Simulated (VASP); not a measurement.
# In2Au: phonons from a supercell, part 2 of 3

How does the lattice of In2Au vibrate? The start is a cell from a database of measured crystal structures.

VASP 6.6.1; PBEsol; plane waves and PAW (Au, In).

So far. Step 2 (Relax the host): The run ended after 3 ionic steps, 0.005 eV below its first step, once forces and stress met EDIFFG = -0.02. The relaxed cell has a = 6.549 Å (conventional setting).

The database entry behind the starting cell differs from later determinations by our own check (0.1 to 0.3 % short, probably kX units), so it need not match the best structure at ambient conditions.

### 3. Tight relaxation

Force constants are second derivatives, so residual forces and stress must first be far smaller than in an ordinary relaxation. Smearing and mesh differ from the relaxation before, which can move the cell too.

The input, INCAR:

```
SYSTEM = In2Au
PREC = Accurate
ENCUT = 350
EDIFF = 1E-08
NELM = 120
ISMEAR = 1
SIGMA = 0.2
LREAL = .FALSE.
ALGO = Fast
GGA = PS
NBANDS = 14
LORBIT = 11
LWAVE = .FALSE.
LCHARG = .FALSE.
KPAR = 4
IBRION = 1
NSW = 30
ISIF = 3
EDIFFG = -0.002
POTIM = 0.4
```

The input, POSCAR:

```
In2Au
1.0
    0.0000000000      3.2746592041      3.2746592041
    3.2746592041      0.0000000000      3.2746592041
    3.2746592041      3.2746592041      0.0000000000
Au In
1 2
Direct
    0.0000000000      0.0000000000      0.0000000000
    0.7500000000      0.7500000000      0.7500000000
    0.2500000000      0.2500000000      0.2500000000
```

The input, KPOINTS:

```
Automatic mesh
0
Gamma
9 9 9
0 0 0
```

Potentials, in the order of the species: Au and In (PBE family, release 64).

Started as:

```console
> mpirun -np 4 vasp_std
```

Log:

```text
[banner, memory and clock lines left out]
running    4 mpi-ranks, on    1 nodes
 distrk:  each k-point on    1 cores,    4 groups
 distr:  one band on    1 cores,    1 groups

 POSCAR found type information on POSCAR AuIn
 POSCAR found :  2 types and       3 ions
 [... a notice as in an earlier step ...]

 LDA part: xc-table for (Slater+PW92), standard interpolation
 POSCAR, INCAR and KPOINTS ok, starting setup
 FFT: planning ... GRIDC
 FFT: planning ... GRID_SOFT
 FFT: planning ... GRID
 WAVECAR not read
 entering main loop
       N       E                     dE             d eps       ncg     rms          rms(c)
DAV:   1     0.540240339461E+02    0.54024E+02   -0.51622E+03   996   0.693E+02
DAV:   2    -0.970719633266E+01   -0.63731E+02   -0.59281E+02  1190   0.151E+02
DAV:   3    -0.114238043629E+02   -0.17166E+01   -0.16854E+01  1228   0.255E+01
DAV:   4    -0.114349884819E+02   -0.11184E-01   -0.11175E-01  1142   0.223E+00
DAV:   5    -0.114351166019E+02   -0.12812E-03   -0.12812E-03  1204   0.242E-01    0.799E+00
RMM:   6    -0.107660179374E+02    0.66910E+00   -0.27015E+00   980   0.112E+01    0.448E+00
RMM:   7    -0.106993153521E+02    0.66703E-01   -0.10795E-01   980   0.215E+00    0.250E+00
RMM:   8    -0.106689740648E+02    0.30341E-01   -0.40553E-02   980   0.115E+00    0.275E-01
RMM:   9    -0.106682399575E+02    0.73411E-03   -0.90382E-03   980   0.634E-01    0.302E-01
RMM:  10    -0.106684248707E+02   -0.18491E-03   -0.12952E-03   987   0.214E-01    0.202E-01
RMM:  11    -0.106685365402E+02   -0.11167E-03   -0.47642E-04   981   0.129E-01    0.599E-02
RMM:  12    -0.106684858595E+02    0.50681E-04   -0.21791E-04   980   0.978E-02    0.201E-02
RMM:  13    -0.106684865981E+02   -0.73859E-06   -0.28439E-05   997   0.324E-02    0.692E-03
RMM:  14    -0.106684871680E+02   -0.56984E-06   -0.40572E-06   993   0.129E-02    0.558E-03
RMM:  15    -0.106684872231E+02   -0.55113E-07   -0.84753E-07   978   0.557E-03    0.430E-03
RMM:  16    -0.106684869883E+02    0.23473E-06   -0.18763E-07   921   0.275E-03    0.150E-03
RMM:  17    -0.106684870348E+02   -0.46435E-07   -0.43424E-08   764   0.137E-03    0.399E-04
RMM:  18    -0.106684870365E+02   -0.17192E-08   -0.11931E-08   660   0.695E-04
   1 F= -.10668487E+02 E0= -.10667121E+02  d E =-.106685E+02
 BRION: g(F)=  0.191E-46 g(S)=  0.393E-03
 bond charge predicted
       N       E                     dE             d eps       ncg     rms          rms(c)
DAV:   1    -0.106714268942E+02   -0.29399E-02   -0.36891E-02  1082   0.191E+00    0.360E-01
RMM:   2    -0.106687303376E+02    0.26966E-02   -0.92171E-03   980   0.680E-01    0.116E-01
RMM:   3    -0.106686769930E+02    0.53345E-04   -0.29911E-04   980   0.112E-01    0.660E-02
RMM:   4    -0.106686583054E+02    0.18688E-04   -0.92312E-05   980   0.545E-02    0.111E-02
RMM:   5    -0.106686585765E+02   -0.27111E-06   -0.16238E-05   980   0.238E-02    0.118E-02
RMM:   6    -0.106686585019E+02    0.74550E-07   -0.33231E-06   994   0.132E-02    0.257E-03
RMM:   7    -0.106686585483E+02   -0.46343E-07   -0.64211E-07   976   0.475E-03    0.183E-03
RMM:   8    -0.106686584505E+02    0.97810E-07   -0.97318E-08   953   0.234E-03    0.617E-04
RMM:   9    -0.106686585020E+02   -0.51576E-07   -0.27311E-08   719   0.101E-03    0.457E-04
RMM:  10    -0.106686584847E+02    0.17307E-07   -0.44607E-09   541   0.453E-04    0.204E-04
RMM:  11    -0.106686584752E+02    0.95099E-08   -0.11605E-09   474   0.246E-04
   2 F= -.10668658E+02 E0= -.10667236E+02  d E =-.171439E-03
 BRION: g(F)=  0.253E-45 g(S)=  0.134E-04 retain N=  1 mean eig= 0.84
 eig:   0.844
 bond charge predicted
       N       E                     dE             d eps       ncg     rms          rms(c)
DAV:   1    -0.106687314658E+02   -0.72981E-04   -0.89614E-04  1190   0.298E-01    0.566E-02
RMM:   2    -0.106686657827E+02    0.65683E-04   -0.22107E-04   980   0.105E-01    0.184E-02
RMM:   3    -0.106686638922E+02    0.18905E-05   -0.71499E-06   980   0.173E-02    0.106E-02
RMM:   4    -0.106686625087E+02    0.13835E-05   -0.22342E-06   980   0.852E-03    0.176E-03
RMM:   5    -0.106686626009E+02   -0.92222E-07   -0.37789E-07   976   0.362E-03    0.179E-03
RMM:   6    -0.106686625883E+02    0.12571E-07   -0.77985E-08   961   0.200E-03    0.420E-04
RMM:   7    -0.106686625843E+02    0.39809E-08   -0.14568E-08   672   0.734E-04
   3 F= -.10668663E+02 E0= -.10667249E+02  d E =-.410912E-05
 BRION: g(F)=  0.243E-46 g(S)=  0.178E-07 retain N=  1 mean eig= 0.81
 eig:   0.815
 reached required accuracy - stopping structural energy minimisation
```

Elapsed: 12 s, on 4 MPI ranks of AMD EPYC 9R14 (Zen 4), shared host; peak memory 0.59 GiB; 45 s of CPU time.

Parts of OUTCAR (step 3):

```text
  LATTYP: Found a face centered cubic cell.
 ALAT       =     6.5493184082

The static configuration has the point symmetry O_h .

 Found     35 irreducible k-points:

   k-points           NKPTS =     35   k-points in BZ     NKDIM =     35   number of bands    NBANDS=     14

   ENCUT  =  350.0 eV  25.72 Ry    5.07 a.u.   7.06  7.06  7.06*2*pi/ulx,y,z

   NELECT =      17.0000    total number of electrons

 E-fermi :   5.9845

 k-point     1 :       0.0000    0.0000    0.0000
  band No.  band energies     occupation
    ...
      2       0.2859      2.00000
      3       0.2859      2.00000
      4       0.2859      2.00000
      5       1.1161      2.00000
      6       1.1161      2.00000
      7       6.1638     -0.02163
      8       8.9359     -0.00000
      9       8.9359     -0.00000
     10       8.9359     -0.00000
     11       9.5796     -0.00000
    ...

 k-point     2 :       0.1111    0.0000    0.0000
  band No.  band energies     occupation
    ...
      3       0.3236      2.00000
      4       0.3236      2.00000
      5       1.1017      2.00000
      6       1.1017      2.00000
      7       5.8540      1.88432
      8       7.5208     -0.00000
      9       8.3601     -0.00000
     10       8.3601     -0.00000
     11       9.6250     -0.00000
     12       9.9986      0.00000
    ...

  Total       -0.0006791     -0.0006791     -0.0006791      0.0000000     -0.0000000      0.0000000
  in kB       -0.0155425     -0.0155425     -0.0155425      0.0000000     -0.0000000      0.0000000
  external PRESSURE =      -0.0155425 kB  Pullay stress =       0.0000000 kB

  energy-cutoff  :      350.00
  volume of cell :       70.00
      direct lattice vectors                 reciprocal lattice vectors
    -0.000000000  3.271069870  3.271069870    -0.152855188  0.152855188  0.152855188
     3.271069870  0.000000000  3.271069870     0.152855188 -0.152855188  0.152855188
     3.271069870  3.271069870 -0.000000000     0.152855188  0.152855188 -0.152855188

 POSITION                                       TOTAL-FORCE (eV/Angst)
 -----------------------------------------------------------------------------------
      0.00000      0.00000     -0.00000        -0.000000     -0.000000     -0.000000
      4.90660      4.90660      4.90660         0.000000     -0.000000      0.000000
      1.63553      1.63553      1.63553        -0.000000      0.000000     -0.000000
 -----------------------------------------------------------------------------------
    total drift:                               -0.000000     -0.000000      0.000000

  FREE ENERGIE OF THE ION-ELECTRON SYSTEM (eV)
  ---------------------------------------------------
  free  energy   TOTEN  =       -10.6686625843 eV

  energy  without entropy=      -10.6644211593  energy(sigma->0) =      -10.66724878

 total charge
# of ion       s       p       d       tot
------------------------------------------
    1        0.682   0.439   8.644   9.765
    2        1.254   1.221   0.171   2.646
    3        1.254   1.221   0.171   2.646
--------------------------------------------------
tot          3.191   2.880   8.987  15.057

[... 3 parts as in an earlier step ...]

[... 7 further parts left out ...]
```

CONTCAR:

```
In2Au
   1.00000000000000
    -0.0000000000000000    3.2710698699473855    3.2710698699473855
     3.2710698699473855    0.0000000000000000    3.2710698699473855
     3.2710698699473855    3.2710698699473855   -0.0000000000000000
  Au              In
     1     2
Direct
    -0.0000000000000000   -0.0000000000000000    0.0000000000000000
     0.7500000000000000    0.7500000000000000    0.7500000000000000
     0.2500000000000000    0.2500000000000000    0.2500000000000000
```

The steps of the relaxation:

```tsv
step	energy less that of the first step (eV)	largest force (eV/Å)	pressure (GPa)	volume (Å³)
1	0.0000	0.0000	-0.23	70.23
2	-0.0002	0.0000	0.04	69.96
3	-0.0002	0.0000	0.00	70.00
```

```tsv
conventional cell, symmetrised	before	after	change
a (Å)	6.549	6.542	-0.1 %
b (Å)	6.549	6.542	-0.1 %
c (Å)	6.549	6.542	-0.1 %
volume (Å³/atom)	23.41	23.33	-0.3 %
```

Final coordinates:

```xyz
3
Lattice="0.0000 3.2711 3.2711 3.2711 0.0000 3.2711 3.2711 3.2711 0.0000" Properties=species:S:1:pos:R:3 pbc="T T T"
Au    0.0000    0.0000    0.0000
In    4.9066    4.9066    4.9066
In    1.6355    1.6355    1.6355
```

This step gave:

```
electronic cycles       : 36
free energy (TOTEN)     : -10.67 eV
energy at zero smearing : -10.67 eV
Fermi energy            : 5.984 eV
pressure                : -0.001554 GPa
```

The run ended after 3 ionic steps, 0.000 eV below its first step, once forces and stress met EDIFFG = -0.002.

### 4. Force constants in the supercell

System of this step: In2Au. It takes space group Fm-3m (No. 225, cubic). The conventional cell has a = 6.542 Å, b = 6.542 Å, c = 6.542 Å, α = 90.00°, β = 90.00°, γ = 90.00°. Au has 8 In at 2.83 Å nearest. Nearest to In lie 4 Au at 2.83 Å. Farther neighbours are not listed.

Each independent atom is moved by 0.015 Å both ways; the forces give the force constants out to half the supercell.

The input, INCAR:

```
SYSTEM = In2Au
PREC = Accurate
ENCUT = 350
EDIFF = 1E-07
NELM = 120
ISMEAR = 1
SIGMA = 0.2
LREAL = .FALSE.
ALGO = Fast
GGA = PS
NBANDS = 92
LWAVE = .FALSE.
LCHARG = .FALSE.
KPAR = 4
IBRION = 6
NSW = 1
NFREE = 2
POTIM = 0.015
ISIF = 0
ADDGRID = .TRUE.
```

The input, POSCAR:

```
In2Au
1.0
    0.0000000000      6.5421397398      6.5421397398
    6.5421397398      0.0000000000      6.5421397398
    6.5421397398      6.5421397398      0.0000000000
Au In
8 16
Direct
    0.0000000000      0.0000000000      0.0000000000
    0.0000000000      0.0000000000      0.5000000000
    0.0000000000      0.5000000000      0.0000000000
    0.0000000000      0.5000000000      0.5000000000
    0.5000000000      0.0000000000      0.0000000000
    0.5000000000      0.0000000000      0.5000000000
    0.5000000000      0.5000000000      0.0000000000
    0.5000000000      0.5000000000      0.5000000000
    0.3750000000      0.3750000000      0.3750000000
    0.3750000000      0.3750000000      0.8750000000
    0.3750000000      0.8750000000      0.3750000000
    0.3750000000      0.8750000000      0.8750000000
    0.8750000000      0.3750000000      0.3750000000
    0.8750000000      0.3750000000      0.8750000000
    0.8750000000      0.8750000000      0.3750000000
    0.8750000000      0.8750000000      0.8750000000
    0.1250000000      0.1250000000      0.1250000000
    0.1250000000      0.1250000000      0.6250000000
    0.1250000000      0.6250000000      0.1250000000
    0.1250000000      0.6250000000      0.6250000000
    0.6250000000      0.1250000000      0.1250000000
    0.6250000000      0.1250000000      0.6250000000
    0.6250000000      0.6250000000      0.1250000000
    0.6250000000      0.6250000000      0.6250000000
```

The input, KPOINTS:

```
Automatic mesh
0
Gamma
4 4 4
0 0 0
```

Started as:

```console
> mpirun -np 4 vasp_std
```

Log:

```text
[banner, memory and clock lines left out]
running    4 mpi-ranks, on    1 nodes
 distrk:  each k-point on    1 cores,    4 groups
 distr:  one band on    1 cores,    1 groups

 POSCAR found type information on POSCAR AuIn
 POSCAR found :  2 types and      24 ions
|                                                                             |
|               ----> ADVICE to this user running VASP <----                  |
|                                                                             |
|     You have a (more or less) 'large supercell' and for larger cells it     |
|     might be more efficient to use real-space projection operators.         |
|     Therefore, try LREAL= Auto in the INCAR file.                           |
|     Mind: For very accurate calculation, you might also keep the            |
|     reciprocal projection scheme (i.e. LREAL=.FALSE.).                      |
|                                                                             |

 [... a notice as in an earlier step ...]

 LDA part: xc-table for (Slater+PW92), standard interpolation
 POSCAR, INCAR and KPOINTS ok, starting setup
 FFT: planning ... GRIDC
 FFT: planning ... GRID_SOFT
 FFT: planning ... GRID
 WAVECAR not read
 entering main loop
       N       E                     dE             d eps       ncg     rms          rms(c)
DAV:   1     0.564236524155E+03    0.56424E+03   -0.42363E+04  1472   0.900E+02
DAV:   2    -0.554752046494E+02   -0.61971E+03   -0.58704E+03  1684   0.188E+02
DAV:   3    -0.908728769257E+02   -0.35398E+02   -0.34485E+02  1756   0.433E+01
DAV:   4    -0.915714039229E+02   -0.69853E+00   -0.69014E+00  1696   0.611E+00
DAV:   5    -0.915845589387E+02   -0.13155E-01   -0.13137E-01  1724   0.859E-01    0.227E+01
RMM:   6    -0.860774129847E+02    0.55071E+01   -0.26556E+01  1472   0.144E+01    0.127E+01
RMM:   7    -0.856519437009E+02    0.42547E+00   -0.14794E+00  1474   0.287E+00    0.691E+00
RMM:   8    -0.854176980057E+02    0.23425E+00   -0.42944E-01  1472   0.142E+00    0.723E-01
RMM:   9    -0.854183373888E+02   -0.63938E-03   -0.10119E-01  1485   0.777E-01    0.888E-01
RMM:  10    -0.854196264071E+02   -0.12890E-02   -0.18537E-02  1510   0.307E-01    0.136E+00
RMM:  11    -0.854213164302E+02   -0.16900E-02   -0.46788E-03  1473   0.199E-01    0.340E-01
RMM:  12    -0.854213779281E+02   -0.61498E-04   -0.11430E-03  1484   0.767E-02    0.185E-01
RMM:  13    -0.854213555136E+02    0.22414E-04   -0.20061E-04  1506   0.324E-02    0.111E-01
RMM:  14    -0.854213299478E+02    0.25566E-04   -0.58439E-05  1479   0.205E-02    0.193E-02
RMM:  15    -0.854213315687E+02   -0.16209E-05   -0.10566E-05  1511   0.754E-03    0.202E-02
RMM:  16    -0.854213303374E+02    0.12313E-05   -0.29819E-06  1481   0.469E-03    0.910E-03
RMM:  17    -0.854213289255E+02    0.14119E-05   -0.65826E-07  1240   0.196E-03    0.583E-04
RMM:  18    -0.854213290504E+02   -0.12487E-06   -0.13726E-07   929   0.811E-04    0.678E-04
RMM:  19    -0.854213289694E+02    0.80978E-07   -0.29761E-08   890   0.468E-04
   1 F= -.85421329E+02 E0= -.85438299E+02  d E =0.509098E-01
 Found     2 degrees of freedom:
 Finite differences POTIM= 0.01500 DOF=   2
 bond charge predicted
       N       E                     dE             d eps       ncg     rms          rms(c)
DAV:   1    -0.854194532828E+02    0.18758E-02   -0.14221E+00  2596   0.290E+00    0.883E-02
RMM:   2    -0.854205804868E+02   -0.11272E-02   -0.11562E-02  2392   0.386E-01    0.503E-02
RMM:   3    -0.854206991656E+02   -0.11868E-03   -0.18191E-03  2397   0.150E-01    0.380E-02
RMM:   4    -0.854206644185E+02    0.34747E-04   -0.32815E-04  2391   0.600E-02    0.142E-02
RMM:   5    -0.854206673695E+02   -0.29510E-05   -0.95730E-05  2397   0.320E-02    0.501E-03
RMM:   6    -0.854206674232E+02   -0.53680E-07   -0.26285E-05  2355   0.136E-02    0.425E-03
RMM:   7    -0.854206676143E+02   -0.19114E-06   -0.55830E-06  2409   0.648E-03    0.218E-03
RMM:   8    -0.854206675812E+02    0.33060E-07   -0.13598E-06  2181   0.311E-03    0.600E-04
RMM:   9    -0.854206675968E+02   -0.15545E-07   -0.26559E-07  1635   0.135E-03
   2 F= -.85420668E+02 E0= -.85437642E+02  d E =0.509243E-01
[...]
3 F= -.85420668E+02 E0= -.85437642E+02  d E =0.509243E-01
[...]
4 F= -.85420750E+02 E0= -.85437721E+02  d E =0.509126E-01
 Finite differences progress:
  Degree of freedom:   2/  2
  Displacement:        1/  2
  Total:               3/  4
 bond charge predicted
       N       E                     dE             d eps       ncg     rms          rms(c)
DAV:   1    -0.854207223981E+02    0.27597E-04   -0.56664E-02  3408   0.531E-01    0.120E-01
RMM:   2    -0.854207669649E+02   -0.44567E-04   -0.16699E-03  3312   0.868E-02    0.595E-02
RMM:   3    -0.854207494984E+02    0.17467E-04   -0.22013E-04  3321   0.332E-02    0.165E-02
RMM:   4    -0.854207494798E+02    0.18694E-07   -0.37176E-05  3330   0.144E-02    0.803E-03
RMM:   5    -0.854207499205E+02   -0.44074E-06   -0.79381E-06  3330   0.648E-03    0.335E-03
RMM:   6    -0.854207500238E+02   -0.10335E-06   -0.15659E-06  3182   0.289E-03    0.145E-03
RMM:   7    -0.854207500457E+02   -0.21813E-07   -0.35186E-07  2346   0.149E-03
   5 F= -.85420750E+02 E0= -.85437721E+02  d E =0.509126E-01
 Finite differences progress:
  Degree of freedom:   2/  2
  Displacement:        2/  2
  Total:               4/  4
```

The job ended after 8.7 min (4 MPI ranks; peak memory 4.2 GiB).

(Continued in part 3 of 3.)

[Lines on the potential files, build, host, timing and source positions are cut from VASP's logs without a mark.]

[Logs are printed without paths, hosts, clocks, repeated set-up lines and the standing remarks that a program may print on its own settings, such as how far it seeks lower states.]

[Hosts, paths, dates, database ids (printed as entryN), source tags and the programs' standing remarks are cut or masked in the printed files.]

[Runs that stopped without an error message from VASP are left out.]
